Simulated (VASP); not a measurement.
Level of theory: PBEsol GGA, VASP's PBE PAW potentials (set 64) (plane waves; VASP).

VASP ran on this input.

**POSCAR**
```
AlSb
1
    0.0000000000     2.8597994106     2.8597994106
    2.8597994106     0.0000000000     2.8597994106
    2.8597994106     2.8597994106     0.0000000000
Al Sb
1 1
Direct
  0.0000000000   0.0000000000   0.0000000000
  0.2500000000   0.2500000000   0.2500000000
```

INCAR:
```
ALGO=Normal
EDIFF=1E-6
EDIFFG=-0.02
ENCUT=500
GGA=PS
IBRION=2
ISIF=3
ISMEAR=0
LASPH=.True.
LCHARG=.False.
LMAXMIX=4
LREAL=.False.
LWAVE=.False.
NELM=100
NSW=40
PREC=Accurate
PSTRESS=300
SIGMA=0.05
SYSTEM=AlSb
```

### KPOINTS
```
Automatic mesh
0
Gamma
8 8 8
0 0 0
```

POTCAR, in this order: Al Sb (PBE.64 set). Program: vasp_std.

Question: What will the output report for the number of irreducible k-points (NKPTS), largest plane-wave count, number of space-group operations, FFT grid (NGX, NGY, NGZ)?

Answer: 
```json
{
  "number of irreducible k-points (NKPTS)": "29",
  "largest_plane_wave_count": "1243",
  "number_of_space_group_operations": "24",
  "FFT grid (NGX, NGY, NGZ)": "30 × 30 × 30"
}
```

The structure was generated: AlSb was put into the zinc blende type (F-43m), which need not be its known phase. This run relaxes it under an external pressure of 30 GPa. Symmetry was kept, so distortions that lower it aren't found.
